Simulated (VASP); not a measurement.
Level of theory: PBEsol GGA, VASP's PBE PAW potentials (set 64) (plane waves; VASP 6.6.1).

A VASP calculation is set up with these files.

INCAR:
```
ALGO = Normal
EDIFF = 1E-6
EDIFFG = -0.01
ENCUT = 500
GGA = PS
IBRION = 2
ISIF = 3
ISMEAR = 0
LASPH = .True.
LATTICE_CONSTRAINTS = .FALSE. .FALSE. .TRUE.
LCHARG = .False.
LREAL = .False.
LWAVE = .False.
NELM = 100
NSW = 30
PREC = Accurate
SIGMA = 0.05
SYSTEM = Si
```

**KPOINTS**
```
Automatic mesh
0
Gamma
6 6 4
0 0 0
```

File POSCAR:
```
Si
1
    3.7381557075     0.0000000000     0.0000000000
    0.0000000000     3.7381557075     0.0000000000
    0.0000000000     0.0000000000     5.5489323455
Si
4
Direct
  1.0000000000   0.0000000000   1.0000000000
  0.5000000000   0.0000000000   0.2500000000
  0.5000000000   0.5000000000   0.5000000000
  0.0000000000   0.5000000000   0.7500000000
```

POTCAR, in this order: Si (PBE.64 set). Program: vasp_std.

The resulting files:

File OSZICAR:
```
       N       E                     dE             d eps       ncg     rms          rms(c)
DAV:   1     0.296260190478E+02    0.29626E+02   -0.59742E+03   720   0.104E+03
DAV:   2    -0.210168040716E+02   -0.50643E+02   -0.46556E+02   992   0.139E+02
DAV:   3    -0.233509163470E+02   -0.23341E+01   -0.22956E+01   936   0.289E+01
DAV:   4    -0.233856057303E+02   -0.34689E-01   -0.34619E-01   860   0.425E+00
DAV:   5    -0.233862960752E+02   -0.69034E-03   -0.69010E-03   908   0.552E-01    0.733E+00
DAV:   6    -0.230459998488E+02    0.34030E+00   -0.16561E-01   792   0.227E+00    0.442E+00
DAV:   7    -0.228950344402E+02    0.15097E+00   -0.31348E-01   792   0.319E+00    0.279E-01
DAV:   8    -0.228958587395E+02   -0.82430E-03   -0.17312E-02   812   0.898E-01    0.917E-02
DAV:   9    -0.228959728671E+02   -0.11413E-03   -0.49167E-04   892   0.157E-01    0.780E-02
DAV:  10    -0.228960121846E+02   -0.39317E-04   -0.11302E-04   812   0.683E-02    0.388E-02
DAV:  11    -0.228960127680E+02   -0.58345E-06   -0.24504E-06   812   0.118E-02
   1 F= -.22896013E+02 E0= -.22896012E+02  d E =-.228960E+02
```

File OUTCAR:
```
------------------------ aborting loop because EDIFF is reached ----------------------------------------
  FORCE on cell =-STRESS in cart. coord.  units (eV):
  Direction    XX          YY          ZZ          XY          YZ          ZX
  --------------------------------------------------------------------------------------
  Total        2.5456978      2.5456978     -0.0093944      0.0000000      0.0000000      0.0000000
  in kB       52.6009058     52.6009058     -0.1941129      0.0000000      0.0000000      0.0000000
  external PRESSURE =      35.0025662 kB  Pullay stress =       0.0000000 kB
  volume of cell :       77.54
      direct lattice vectors                 reciprocal lattice vectors
     3.738155707  0.000000000  0.000000000     0.267511596  0.000000000  0.000000000
     0.000000000  3.738155707  0.000000000     0.000000000  0.267511596  0.000000000
     0.000000000  0.000000000  5.548932345     0.000000000  0.000000000  0.180214848
 POSITION                                       TOTAL-FORCE (eV/Angst)
 -----------------------------------------------------------------------------------
      0.00000      0.00000      0.00000         0.000000     -0.000000     -0.000000
      1.86908      0.00000      1.38723         0.000000     -0.000000     -0.000000
      1.86908      1.86908      2.77447        -0.000000      0.000000      0.000000
      0.00000      1.86908      4.16170        -0.000000      0.000000     -0.000000
 -----------------------------------------------------------------------------------
    total drift:                               -0.000000      0.000000      0.000000
  FREE ENERGIE OF THE ION-ELECTRON SYSTEM (eV)
  ---------------------------------------------------
  free  energy   TOTEN  =       -22.8960127680 eV

  energy  without entropy=      -22.8960120902  energy(sigma->0) =      -22.89601243

 reached required accuracy - stopping structural energy minimisation
```
(Selected blocks of OUTCAR.)

OUTCAR:
```
 val. band max:        6.2530556514   @ k =   0.0000   0.0000   0.0000

 cond. band min:       6.5251135107   @ k =   0.5000   0.5000   0.0000


 Fermi energy:         6.3860414497

 k-point     1 :       0.0000    0.0000    0.0000
  band No.  band energies     occupation
      1      -6.0885      2.00000
      2      -2.0085      2.00000
      3      -2.0085      2.00000
      4       3.4298      2.00000
      5       3.4298      2.00000
      6       5.8859      2.00000
      7       6.2531      1.99983
      8       6.2531      1.99983
      9       6.9172      0.00000
     10       6.9172      0.00000
     11       8.6135      0.00000
     12       8.6135      0.00000

 k-point     2 :       0.1667    0.0000    0.0000
  band No.  band energies     occupation
      1      -5.8315      2.00000
      2      -2.0768      2.00000
      3      -1.7314      2.00000
      4       2.2036      2.00000
      5       3.6343      2.00000
      6       4.5612      2.00000
      7       5.0336      2.00000
      8       6.1691      2.00000
      9       7.1578      0.00000
     10       8.8760      0.00000
     11       8.8924      0.00000
     12       8.9418      0.00000

 k-point     3 :       0.3333    0.0000    0.0000
  band No.  band energies     occupation
      1      -5.0809      2.00000
      2      -2.6906      2.00000
      3      -0.9045      2.00000
      4       1.3896      2.00000
      5       2.3158      2.00000
      6       3.4237      2.00000
      7       4.2125      2.00000
      8       5.7829      2.00000
      9       7.8459      0.00000
     10       9.4718      0.00000
     11       9.6603      0.00000
     12       9.6893      0.00000

 k-point     4 :       0.5000    0.0000    0.0000
  band No.  band energies     occupation
      1      -3.9268      2.00000
      2      -3.9268      2.00000
      3       0.4564      2.00000
      4       0.4564      2.00000
      5       2.0181      2.00000
      6       2.0181      2.00000
...
```

The compound is Si in the diamond structure. This cell is bulk silicon, without surfaces, strained as in a (001) film: roughly -3 % along both in-plane axes, with c free to relax. The band edges printed are only the extremes on the 6 × 6 × 4 mesh. Silicon's conduction band has its minimum between Γ and X (here the point 0.5 0.5 0), and the mesh has no point at that minimum, so the true gap is smaller than these edges give.
